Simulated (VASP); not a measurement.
Calculation: r2SCAN meta-GGA, VASP's PBE PAW potentials (set 64) (plane waves; VASP).

Input for VASP

**POSCAR**
```
ZnSiP2
1
   -2.6795881621     2.6795881621     5.2044190080
    2.6795881621    -2.6795881621     5.2044190080
    2.6795881621     2.6795881621    -5.2044190080
Zn Si P
2 2 4
Direct
  0.0000000000   1.0000000000   0.0000000000
  0.7500000000   0.2500000000   0.5000000000
  0.5000000000   0.5000000000   0.0000000000
  0.2500000000   0.7500000000   0.5000000000
  0.8750000000   0.8596235522   0.4846235522
  0.1403764478   0.6250000000   0.0153764478
  0.3750000000   0.3903764478   0.5153764478
  0.6096235522   0.1250000000   0.9846235522
```

File KPOINTS:
```
K-points
0
Gamma
  5 5 5
0 0 0
```

**INCAR**
```
SYSTEM = ZnSiP2
PREC = Accurate
ENCUT = 400
EDIFF = 1E-6
NELM = 100
ALGO = Normal
LREAL = .FALSE.
LASPH = .TRUE.
ISMEAR = 0
SIGMA = 0.05
METAGGA = R2SCAN
LMIXTAU = .TRUE.
LMAXMIX = 4
LWAVE = .FALSE.
LCHARG = .FALSE.
IBRION = 2
ISIF = 3
NSW = 60
EDIFFG = -0.02
```

POTCAR, in this order: Zn Si P (PBE.64 set). Program: vasp_std.

The run wrote:

**OSZICAR**
```
       N       E                     dE             d eps       ncg     rms          rms(c)
DAV:   1     0.246443375224E+03    0.24644E+03   -0.20317E+04  1116   0.145E+03
DAV:   2    -0.546702818984E+02   -0.30111E+03   -0.29289E+03  1222   0.330E+02
DAV:   3    -0.823330734126E+02   -0.27663E+02   -0.27181E+02  1347   0.106E+02
DAV:   4    -0.830365242549E+02   -0.70345E+00   -0.70158E+00  1312   0.174E+01
DAV:   5    -0.830531407157E+02   -0.16616E-01   -0.16612E-01  1419   0.254E+00    0.138E+01
DAV:   6    -0.758156021084E+02    0.72375E+01   -0.59543E+00  1372   0.574E+01    0.104E+01
DAV:   7    -0.738052552273E+02    0.20103E+01   -0.24135E+00  1392   0.197E+01    0.534E+00
DAV:   8    -0.744074370614E+02   -0.60218E+00   -0.10551E+00  1256   0.565E+00    0.151E+00
DAV:   9    -0.742256872023E+02    0.18175E+00   -0.52207E-01  1200   0.480E+00    0.820E-01
DAV:  10    -0.744237769964E+02   -0.19809E+00   -0.29206E-01  1165   0.361E+00    0.196E-01
DAV:  11    -0.744756034687E+02   -0.51826E-01   -0.28574E-02  1340   0.129E+00    0.179E-01
DAV:  12    -0.744786356721E+02   -0.30322E-02   -0.20743E-03  1291   0.326E-01    0.137E-01
DAV:  13    -0.744797710799E+02   -0.11354E-02   -0.18716E-03  1326   0.351E-01    0.612E-02
DAV:  14    -0.744798144475E+02   -0.43368E-04   -0.55012E-04  1421   0.263E-01    0.165E-02
DAV:  15    -0.744803663985E+02   -0.55195E-03   -0.81057E-04  1270   0.219E-01    0.122E-02
DAV:  16    -0.744805190853E+02   -0.15269E-03   -0.48806E-05  1347   0.578E-02    0.135E-02
DAV:  17    -0.744805021181E+02    0.16967E-04   -0.38484E-05  1334   0.554E-02    0.897E-03
DAV:  18    -0.744805540058E+02   -0.51888E-04   -0.21200E-05  1302   0.570E-02    0.653E-03
DAV:  19    -0.744805630080E+02   -0.90022E-05   -0.85097E-06  1284   0.263E-02    0.462E-03
DAV:  20    -0.744805672961E+02   -0.42881E-05   -0.13192E-06   859   0.109E-02    0.291E-03
DAV:  21    -0.744805670306E+02    0.26551E-06   -0.16249E-07   803   0.336E-03
   1 F= -.74480567E+02 E0= -.74480567E+02  d E =-.744806E+02
       N       E                     dE             d eps       ncg     rms          rms(c)
DAV:   1    -0.745380067171E+02   -0.57439E-01   -0.93534E-01  1435   0.155E+01    0.175E+00
DAV:   2    -0.744909270632E+02    0.47080E-01   -0.23855E-01  1435   0.108E+01    0.700E-01
DAV:   3    -0.744856135607E+02    0.53135E-02   -0.11062E-02  1277   0.658E-01    0.396E-01
DAV:   4    -0.744822529077E+02    0.33607E-02   -0.11498E-02  1249   0.589E-01    0.930E-02
DAV:   5    -0.744841058065E+02   -0.18529E-02   -0.16478E-03  1242   0.331E-01    0.785E-02
DAV:   6    -0.744838479303E+02    0.25788E-03   -0.10399E-04  1361   0.760E-02    0.681E-02
DAV:   7    -0.744841303598E+02   -0.28243E-03   -0.20400E-04  1228   0.101E-01    0.348E-02
DAV:   8    -0.744841226930E+02    0.76668E-05   -0.85543E-05  1760   0.105E-01    0.152E-02
DAV:   9    -0.744841507224E+02   -0.28029E-04   -0.45293E-05  1256   0.553E-02    0.128E-02
DAV:  10    -0.744841539168E+02   -0.31944E-05   -0.21941E-06  1004   0.126E-02    0.719E-03
DAV:  11    -0.744841543803E+02   -0.46354E-06   -0.19915E-06   890   0.120E-02
   2 F= -.74484154E+02 E0= -.74484154E+02  d E =-.358735E-02
       N       E                     dE             d eps       ncg     rms          rms(c)
DAV:   1    -0.744879205233E+02   -0.37666E-02   -0.59382E-02  1435   0.385E+00    0.443E-01
DAV:   2    -0.744850791332E+02    0.28414E-02   -0.15914E-02  1428   0.292E+00    0.177E-01
DAV:   3    -0.744847310540E+02    0.34808E-03   -0.69452E-04  1263   0.197E-01    0.977E-02
DAV:   4    -0.744844969598E+02    0.23409E-03   -0.72408E-04  1249   0.143E-01    0.244E-02
DAV:   5    -0.744846099688E+02   -0.11301E-03   -0.10136E-04  1221   0.795E-02    0.218E-02
DAV:   6    -0.744845948110E+02    0.15158E-04   -0.56786E-06  1368   0.174E-02    0.193E-02
DAV:   7    -0.744846078800E+02   -0.13069E-04   -0.10710E-05  1221   0.236E-02    0.106E-02
DAV:   8    -0.744846017816E+02    0.60984E-05   -0.58645E-06  1169   0.280E-02    0.505E-03
DAV:   9    -0.744846034658E+02   -0.16842E-05   -0.34640E-06  1212   0.158E-02    0.408E-03
DAV:  10    -0.744846031829E+02    0.28290E-06   -0.12726E-07   670   0.277E-03
   3 F= -.74484603E+02 E0= -.74484603E+02  d E =-.403615E-02
       N       E                     dE             d eps       ncg     rms          rms(c)
DAV:   1    -0.744846742920E+02   -0.70826E-04   -0.10895E-03  1442   0.522E-01    0.599E-02
DAV:   2    -0.744845986360E+02    0.75656E-04   -0.28781E-04  1428   0.388E-01    0.243E-02
DAV:   3    -0.744845938226E+02    0.48134E-05   -0.12433E-05  1270   0.250E-02    0.135E-02
DAV:   4    -0.744845913595E+02    0.24631E-05   -0.13358E-05  1263   0.194E-02    0.327E-03
DAV:   5    -0.744845941300E+02   -0.27704E-05   -0.17912E-06   853   0.108E-02    0.255E-03
DAV:   6    -0.744845941375E+02   -0.75761E-08   -0.17801E-07   621   0.292E-03
   4 F= -.74484594E+02 E0= -.74484594E+02  d E =-.402711E-02
       N       E                     dE             d eps       ncg     rms          rms(c)
DAV:   1    -0.744854680082E+02   -0.87388E-03   -0.49367E-02  1484   0.161E+00    0.200E-01
DAV:   2    -0.744855513667E+02   -0.83358E-04   -0.46600E-03  1498   0.972E-01    0.720E-02
DAV:   3    -0.744855008661E+02    0.50501E-04   -0.33419E-04  1313   0.146E-01    0.457E-02
DAV:   4    -0.744854542092E+02    0.46657E-04   -0.10573E-04  1305   0.832E-02    0.104E-02
DAV:   5    -0.744854622683E+02   -0.80591E-05   -0.28377E-05  1293   0.564E-02    0.568E-03
DAV:   6    -0.744854641713E+02   -0.19031E-05   -0.60770E-06  1262   0.182E-02    0.445E-03
DAV:   7    -0.744854637000E+02    0.47135E-06   -0.25991E-06   943   0.122E-02
   5 F= -.74485464E+02 E0= -.74485464E+02  d E =-.869562E-03
```

OUTCAR:
```
------------------------ aborting loop because EDIFF is reached ----------------------------------------
  FORCE on cell =-STRESS in cart. coord.  units (eV):
  Direction    XX          YY          ZZ          XY          YZ          ZX
  --------------------------------------------------------------------------------------
  Total       -0.0472307     -0.0472307     -0.0300881      0.0000000      0.0000000      0.0000000
  in kB       -0.5018968     -0.5018968     -0.3197312      0.0000000      0.0000000      0.0000000
  external PRESSURE =      -0.4411749 kB  Pullay stress =       0.0000000 kB
  volume of cell :      150.77
      direct lattice vectors                 reciprocal lattice vectors
    -2.685217252  2.685217252  5.227593942     0.000000000  0.186204673  0.095646296
     2.685217252 -2.685217252  5.227593942     0.186204673  0.000000000  0.095646296
     2.685217252  2.685217252 -5.227593942     0.186204673  0.186204673  0.000000000
 POSITION                                       TOTAL-FORCE (eV/Angst)
 -----------------------------------------------------------------------------------
      0.00000      5.37043      0.00000         0.000000     -0.000000     -0.000000
      0.00000      2.68522      2.61380        -0.000000      0.000000      0.000000
      2.68522      2.68522      0.00000         0.000000      0.000000      0.000000
      2.68522      0.00000      2.61380         0.000000      0.000000     -0.000000
      1.25126      1.34261      6.53449        -0.016360     -0.000000     -0.000000
      1.34261     -1.25126      3.92070         0.000000      0.016360     -0.000000
      1.43396      1.34261      1.30690         0.016360      0.000000     -0.000000
      1.34261      3.93647     -1.30690        -0.000000     -0.016360     -0.000000
 -----------------------------------------------------------------------------------
    total drift:                               -0.001112     -0.001112     -0.000856
  FREE ENERGIE OF THE ION-ELECTRON SYSTEM (eV)
  ---------------------------------------------------
  free  energy   TOTEN  =       -74.4854637000 eV

  energy  without entropy=      -74.4854637000  energy(sigma->0) =      -74.48546370

 reached required accuracy - stopping structural energy minimisation
```
(Selected blocks of OUTCAR.)

File CONTCAR:
```
ZnSiP2
   1.00000000000000
    -2.6852172518593362    2.6852172518593362    5.2275939423380215
     2.6852172518593362   -2.6852172518593362    5.2275939423380215
     2.6852172518593362    2.6852172518593362   -5.2275939423380215
  Zn              Si              P
     2     2     4
Direct
     1.0000000000000000    0.0000000000000000    1.0000000000000000
     0.7500000000000000    0.2500000000000000    0.5000000000000000
     0.5000000000000000    0.5000000000000000    1.0000000000000000
     0.2500000000000000    0.7500000000000000    0.5000000000000000
     0.8750000000000000    0.8579897494772397    0.4829897494772398
     0.1420102505227602    0.6250000000000000    0.0170102505227602
     0.3750000000000000    0.3920102505227602    0.5170102505227603
     0.6079897494772397    0.1250000000000000    0.9829897494772397
```

OUTCAR:
```
 val. band max:        4.5041033613   @ k =   0.0000   0.0000   0.0000

 cond. band min:       6.0671500270   @ k =   0.0000   0.0000   0.0000


 Fermi energy:         4.7096466554

 k-point     1 :       0.0000    0.0000    0.0000
  band No.  band energies     occupation
      1      -9.1531      2.00000
      2      -6.0689      2.00000
      3      -6.0588      2.00000
      4      -6.0588      2.00000
      5      -4.4370      2.00000
      6      -2.4897      2.00000
      7      -2.4210      2.00000
      8      -2.4210      2.00000
      9      -2.4072      2.00000
     10      -2.2678      2.00000
     11      -2.2483      2.00000
     12      -2.2350      2.00000
     13      -2.1278      2.00000
     14      -2.1269      2.00000
     15      -2.1268      2.00000
     16      -1.9346      2.00000
     17      -0.3921      2.00000
     18      -0.0389      2.00000
     19      -0.0389      2.00000
     20       0.2959      2.00000
     21       0.8616      2.00000
     22       2.0625      2.00000
     23       2.0625      2.00000
     24       4.3765      2.00000
     25       4.3765      2.00000
     26       4.5041      2.00000
     27       6.0672      0.00000
     28       6.6932      0.00000
     29       7.7230      0.00000
     30       8.1291      0.00000
     31       8.1291      0.00000

 k-point     2 :       0.2000   -0.0000    0.0000
  band No.  band energies     occupation
      1      -8.9656      2.00000
      2      -6.5020      2.00000
      3      -6.1964      2.00000
      4      -6.1353      2.00000
      5      -4.0423      2.00000
      6      -2.6222      2.00000
      7      -2.4947      2.00000
      8      -2.4122      2.00000
      9      -2.3703      2.00000
     10      -2.3591      2.00000
     11      -2.2795      2.00000
     12      -2.2206      2.00000
     13      -2.1810      2.00000
     14      -2.1348      2.00000
     15      -2.0410      2.00000
     16      -1.6850      2.00000
     17      -0.4198      2.00000
...
```

The compound is ZnSiP2 in the chalcopyrite structure. This run relaxes it. Symmetry was kept, so distortions that lower it aren't found. The start is the result of an earlier pass.
